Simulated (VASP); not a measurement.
These are r2SCAN+rVV10, VASP's PBE PAW potentials (set 64) (plane waves; VASP) values and carry that method's errors.

Input for VASP

### INCAR
```
# general
SYSTEM    =  WN
PREC      =  Accurate
ENCUT     =  520
LREAL     =  .False.   # projection in real space or not
LASPH     =  .True.

# electronic loop
EDIFF     =  1E-6
NELM      =  100
ALGO      =  Normal
LMAXMIX   =  6   # l cut-off of mixed one-centre charges
LMIXTAU   =  .True.

# smearing
ISMEAR    =  0
SIGMA     =  0.05   # width (eV)

# functional
METAGGA   =  R2SCAN
LUSE_VDW  =  .True.
BPARAM    =  11.95
CPARAM    =  0.0093

# ions
IBRION    =  2
NSW       =  60   # most ionic steps
ISIF      =  3   # ions, shape and volume
EDIFFG    =  -0.01   # ionic stop

# output
LWAVE     =  .False.
LCHARG    =  .False.
```

POSCAR:
```
WN
1
    2.8900000000     0.0000000000     0.0000000000
   -1.4450000000     2.5028130000     0.0000000000
    0.0000000000     0.0000000000     2.8300000000
N W
1 1
Direct
  0.0000000000   0.0000000000   0.0000000000
  0.3333330000   0.6666670000   0.5000000000
```

**KPOINTS**
```
kpoints
0
G
 9 9 8
```

POTCAR, in this order: N W_sv (PBE.64 set). Program: vasp_std.

What VASP printed:

### OUTCAR
```
 ion  position               nearest neighbor table
   1  0.000  0.000  0.000-   2 2.19   2 2.19   2 2.19   2 2.19   2 2.19   2 2.19
   2  0.333  0.667  0.500-   1 2.19   1 2.19   1 2.19   1 2.19   1 2.19   1 2.19
  LATTYP: Found a hexagonal cell.
 ALAT       =     2.8900000000
 C/A-ratio  =     0.9792387543
 Subroutine PRICEL returns:
 Original cell was already a primitive cell.
 Subroutine GETGRP returns: Found 12 space group operations
The static configuration has the point symmetry D_3h.
The dynamic configuration has the point symmetry D_3h.
 Subroutine INISYM returns: Found 12 space group operations
 Subroutine IBZKPT returns following result:
 Found     60 irreducible k-points:

 Following reciprocal coordinates:
            Coordinates               Weight
  0.000000  0.000000  0.000000      1.000000
  0.111111  0.000000  0.000000      6.000000
  0.222222  0.000000  0.000000      6.000000
  0.333333  0.000000  0.000000      6.000000
  0.444444  0.000000  0.000000      6.000000
  0.111111  0.111111  0.000000      6.000000
  0.222222  0.111111  0.000000     12.000000
  0.333333  0.111111  0.000000     12.000000
  0.444444  0.111111  0.000000      6.000000
  0.222222  0.222222  0.000000      6.000000
  0.333333  0.222222  0.000000     12.000000
  0.333333  0.333333  0.000000      2.000000
  0.000000  0.000000  0.125000      2.000000
  0.111111  0.000000  0.125000     12.000000
  0.222222  0.000000  0.125000     12.000000
  0.333333  0.000000  0.125000     12.000000
  0.444444  0.000000  0.125000     12.000000
  0.111111  0.111111  0.125000     12.000000
  0.222222  0.111111  0.125000     24.000000
  0.333333  0.111111  0.125000     24.000000
  0.444444  0.111111  0.125000     12.000000
  0.222222  0.222222  0.125000     12.000000
  0.333333  0.222222  0.125000     24.000000
...
```

File OSZICAR:
```
       N       E                     dE             d eps       ncg     rms          rms(c)
DAV:   1     0.104212404596E+03    0.10421E+03   -0.11878E+04  1560   0.169E+03
DAV:   2    -0.628207685551E+02   -0.16703E+03   -0.16384E+03  1790   0.442E+02
DAV:   3    -0.681826289214E+02   -0.53619E+01   -0.53041E+01  1840   0.765E+01
DAV:   4    -0.682533751325E+02   -0.70746E-01   -0.69188E-01  1780   0.846E+00
DAV:   5    -0.682542743511E+02   -0.89922E-03   -0.89906E-03  1783   0.791E-01    0.311E+01
DAV:   6    -0.601160549938E+02    0.81382E+01   -0.93881E+00  1875   0.371E+01    0.810E+00
DAV:   7    -0.605825550613E+02   -0.46650E+00   -0.44658E-01  1583   0.839E+00    0.601E+00
DAV:   8    -0.601940914949E+02    0.38846E+00   -0.25804E-01  1633   0.640E+00    0.917E-01
DAV:   9    -0.604826786216E+02   -0.28859E+00   -0.13103E-01  1560   0.446E+00    0.513E-01
DAV:  10    -0.604851566117E+02   -0.24780E-02   -0.18447E-02  1832   0.118E+00    0.193E-01
DAV:  11    -0.604807154620E+02    0.44411E-02   -0.57595E-03  1575   0.816E-01    0.257E-01
DAV:  12    -0.604863465876E+02   -0.56311E-02   -0.27621E-03  1580   0.524E-01    0.331E-02
DAV:  13    -0.604863363937E+02    0.10194E-04   -0.25186E-04  1645   0.178E-01    0.106E-02
DAV:  14    -0.604864399997E+02   -0.10361E-03   -0.32538E-05  1779   0.675E-02    0.124E-02
DAV:  15    -0.604864385959E+02    0.14038E-05   -0.42612E-06  1619   0.177E-02    0.647E-03
DAV:  16    -0.604864386145E+02   -0.18594E-07   -0.10719E-06   849   0.125E-02
   1 F= -.60486439E+02 E0= -.60485788E+02  d E =-.604864E+02
       N       E                     dE             d eps       ncg     rms          rms(c)
DAV:   1    -0.606441730847E+02   -0.15773E+00   -0.70104E+00  1570   0.322E+01    0.218E+00
DAV:   2    -0.605348652903E+02    0.10931E+00   -0.34252E-01  1680   0.573E+00    0.117E+00
DAV:   3    -0.605082431097E+02    0.26622E-01   -0.89801E-02  1705   0.307E+00    0.402E-01
DAV:   4    -0.605084832280E+02   -0.24012E-03   -0.80326E-03  1781   0.905E-01    0.191E-01
DAV:   5    -0.605083542889E+02    0.12894E-03   -0.34440E-03  1625   0.700E-01    0.799E-02
DAV:   6    -0.605086623737E+02   -0.30808E-03   -0.13467E-03  1585   0.468E-01    0.232E-02
DAV:   7    -0.605086935170E+02   -0.31143E-04   -0.79950E-05  1638   0.104E-01    0.109E-02
DAV:   8    -0.605086652121E+02    0.28305E-04   -0.27380E-05  1635   0.577E-02    0.681E-03
DAV:   9    -0.605086756026E+02   -0.10390E-04   -0.50584E-06  1735   0.270E-02    0.116E-03
DAV:  10    -0.605086700401E+02    0.55625E-05   -0.70791E-07   785   0.976E-03    0.521E-04
DAV:  11    -0.605086722347E+02   -0.21946E-05   -0.96082E-08   780   0.350E-03    0.308E-04
DAV:  12    -0.605086723216E+02   -0.86956E-07   -0.14710E-08   780   0.136E-03
   2 F= -.60508672E+02 E0= -.60507908E+02  d E =-.222337E-01
       N       E                     dE             d eps       ncg     rms          rms(c)
DAV:   1    -0.605090327306E+02   -0.36050E-03   -0.17949E-02  1578   0.164E+00    0.111E-01
DAV:   2    -0.605087533047E+02    0.27943E-03   -0.85614E-04  1685   0.285E-01    0.605E-02
DAV:   3    -0.605086711506E+02    0.82154E-04   -0.24971E-04  1731   0.164E-01    0.197E-02
DAV:   4    -0.605086834499E+02   -0.12299E-04   -0.20200E-05  1740   0.480E-02    0.101E-02
DAV:   5    -0.605086708015E+02    0.12648E-04   -0.10610E-05  1635   0.399E-02    0.418E-03
DAV:   6    -0.605086806535E+02   -0.98521E-05   -0.40324E-06  1590   0.259E-02    0.121E-03
DAV:   7    -0.605086789960E+02    0.16575E-05   -0.19176E-07   780   0.531E-03    0.623E-04
DAV:   8    -0.605086802998E+02   -0.13038E-05   -0.10880E-07   780   0.358E-03    0.327E-04
DAV:   9    -0.605086800416E+02    0.25819E-06   -0.16444E-08   780   0.153E-03
   3 F= -.60508680E+02 E0= -.60507854E+02  d E =-.222414E-01
       N       E                     dE             d eps       ncg     rms          rms(c)
DAV:   1    -0.605087461355E+02   -0.65836E-04   -0.24990E-03  1570   0.611E-01    0.415E-02
DAV:   2    -0.605087042808E+02    0.41855E-04   -0.12023E-04  1675   0.107E-01    0.227E-02
DAV:   3    -0.605086994561E+02    0.48247E-05   -0.34597E-05  1713   0.603E-02    0.741E-03
DAV:   4    -0.605086954280E+02    0.40281E-05   -0.27007E-06  1355   0.176E-02    0.380E-03
DAV:   5    -0.605087001506E+02   -0.47226E-05   -0.14023E-06  1008   0.145E-02    0.147E-03
DAV:   6    -0.605086966140E+02    0.35366E-05   -0.55514E-07   835   0.941E-03    0.470E-04
DAV:   7    -0.605086975531E+02   -0.93904E-06   -0.47804E-08   780   0.261E-03
   4 F= -.60508698E+02 E0= -.60507896E+02  d E =-.222589E-01
       N       E                     dE             d eps       ncg     rms          rms(c)
DAV:   1    -0.605243871069E+02   -0.15690E-01   -0.51628E-01  1590   0.104E+01    0.183E+00
DAV:   2    -0.605094135422E+02    0.14974E-01   -0.28696E-02  1595   0.220E+00    0.504E-01
DAV:   3    -0.605070911267E+02    0.23224E-02   -0.77490E-03  1675   0.107E+00    0.170E-01
DAV:   4    -0.605068245149E+02    0.26661E-03   -0.15300E-03  1803   0.388E-01    0.125E-01
DAV:   5    -0.605070018434E+02   -0.17733E-03   -0.82376E-05  1671   0.107E-01    0.107E-01
DAV:   6    -0.605071162397E+02   -0.11440E-03   -0.17487E-04  1875   0.145E-01    0.215E-02
DAV:   7    -0.605071206509E+02   -0.44112E-05   -0.23866E-05  1846   0.447E-02    0.632E-03
DAV:   8    -0.605071140875E+02    0.65634E-05   -0.22399E-06  1357   0.179E-02    0.381E-03
DAV:   9    -0.605071168914E+02   -0.28040E-05   -0.15898E-06  1165   0.106E-02    0.109E-03
DAV:  10    -0.605071151293E+02    0.17621E-05   -0.16431E-07   780   0.460E-03    0.582E-04
DAV:  11    -0.605071166510E+02   -0.15217E-05   -0.35353E-08   780   0.197E-03    0.320E-04
DAV:  12    -0.605071159652E+02    0.68580E-06   -0.20196E-08   780   0.119E-03
   5 F= -.60507116E+02 E0= -.60506370E+02  d E =0.158159E-02
       N       E                     dE             d eps       ncg     rms          rms(c)
DAV:   1    -0.605181317861E+02   -0.11015E-01   -0.27597E-01  1600   0.766E+00    0.131E+00
DAV:   2    -0.605102249996E+02    0.79068E-02   -0.15483E-02  1595   0.160E+00    0.368E-01
DAV:   3    -0.605089180394E+02    0.13070E-02   -0.41051E-03  1675   0.774E-01    0.115E-01
DAV:   4    -0.605088811299E+02    0.36909E-04   -0.70835E-04  1793   0.265E-01    0.899E-02
DAV:   5    -0.605089420117E+02   -0.60882E-04   -0.16702E-04  1828   0.149E-01    0.648E-02
DAV:   6    -0.605089565582E+02   -0.14547E-04   -0.20707E-05  1620   0.522E-02    0.700E-03
DAV:   7    -0.605089475131E+02    0.90451E-05   -0.46231E-06  1726   0.203E-02    0.238E-03
DAV:   8    -0.605089550577E+02   -0.75446E-05   -0.12238E-06   795   0.146E-02    0.109E-03
DAV:   9    -0.605089510021E+02    0.40556E-05   -0.40156E-07   780   0.744E-03    0.611E-04
DAV:  10    -0.605089515997E+02   -0.59756E-06   -0.27214E-08   780   0.234E-03
   6 F= -.60508952E+02 E0= -.60508166E+02  d E =-.254047E-03
```

File OUTCAR:
```
------------------------ aborting loop because EDIFF is reached ----------------------------------------
  FORCE on cell =-STRESS in cart. coord.  units (eV):
  Direction    XX          YY          ZZ          XY          YZ          ZX
  --------------------------------------------------------------------------------------
  Total       -0.0003955     -0.0003955      0.0007559      0.0000000      0.0000000      0.0000000
  in kB       -0.0310581     -0.0310581      0.0593515      0.0000000      0.0000000      0.0000000
  external PRESSURE =      -0.0009215 kB  Pullay stress =       0.0000000 kB
  volume of cell :       20.41
      direct lattice vectors                 reciprocal lattice vectors
     2.847264977 -0.000000000  0.000000000     0.351214238  0.202773668  0.000000000
    -1.423632488  2.465803403 -0.000000000    -0.000000000  0.405547336  0.000000000
    -0.000000000 -0.000000000  2.906369891    -0.000000000  0.000000000  0.344071828
 POSITION                                       TOTAL-FORCE (eV/Angst)
 -----------------------------------------------------------------------------------
      0.00000      0.00000      0.00000        -0.000000     -0.000000      0.000000
     -0.00000      1.64387      1.45318         0.000000      0.000000     -0.000000
 -----------------------------------------------------------------------------------
    total drift:                                0.001349     -0.000782      0.000000
  FREE ENERGIE OF THE ION-ELECTRON SYSTEM (eV)
  ---------------------------------------------------
  free  energy   TOTEN  =       -60.5089515997 eV

  energy  without entropy=      -60.5073806606  energy(sigma->0) =      -60.50816613

 reached required accuracy - stopping structural energy minimisation
```
(Selected blocks of OUTCAR.)

File CONTCAR:
```
WN
   1.00000000000000
     2.8472649765879430   -0.0000000000000000    0.0000000000000000
    -1.4236324882939715    2.4658034025521984   -0.0000000000000000
    -0.0000000000000000   -0.0000000000000000    2.9063698913792737
  N               W
     1     1
Direct
     0.0000000000000000    0.0000000000000000    0.0000000000000000
     0.3333330000000032    0.6666669999999968    0.5000000000000000
```

**OUTCAR**
```
 val. band max:       13.1362178808   @ k =   0.3333   0.1111   0.0000

 cond. band min:      13.1706287646   @ k =   0.1111   0.0000   0.1250


 Fermi energy:        13.1607841016

 k-point     1 :       0.0000    0.0000    0.0000
  band No.  band energies     occupation
      1     -64.6083      2.00000
      2     -28.2036      2.00000
      3     -27.6625      2.00000
      4     -27.6625      2.00000
      5      -7.4142      2.00000
      6       6.4862      2.00000
      7       6.8451      2.00000
      8       6.8451      2.00000
      9       8.2811      2.00000
     10      14.7180      0.00000
     11      14.7180      0.00000
     12      14.7337      0.00000
     13      14.8250      0.00000

 k-point     2 :       0.1111    0.0000    0.0000
  band No.  band energies     occupation
      1     -64.5985      2.00000
      2     -28.1865      2.00000
      3     -27.7929      2.00000
      4     -27.6912      2.00000
      5      -7.1492      2.00000
      6       6.0791      2.00000
      7       6.8893      2.00000
      8       7.0656      2.00000
      9       7.8317      2.00000
     10      14.2186      0.00000
     11      14.5849      0.00000
     12      14.8412      0.00000
     13      15.1654      0.00000

 k-point     3 :       0.2222    0.0000    0.0000
  band No.  band energies     occupation
      1     -64.5735      2.00000
      2     -28.1430      2.00000
      3     -28.1130      2.00000
      4     -27.7631      2.00000
      5      -6.4561      2.00000
      6       4.7172      2.00000
      7       6.9121      2.00000
      8       7.5941      2.00000
      9       7.6061      2.00000
     10      13.4026      0.00000
     11      14.2642      0.00000
     12      15.0379      0.00000
     13      15.9613      0.00000

 k-point     4 :       0.3333    0.0000    0.0000
  band No.  band energies     occupation
      1     -64.5449      2.00000
      2     -28.4609      2.00000
      3     -28.0930      2.00000
...
```

Unless said otherwise, spin-orbit coupling is left out, though it shifts the bands of the heavy elements here.

The structure comes from a measured WN entry (P-6m2) of the Crystallography Open Database, whose conditions weren't checked. This run relaxes it. Symmetry was kept, so distortions that lower it aren't found. The electron count is odd and the run is not spin-polarised, which forces a metal.
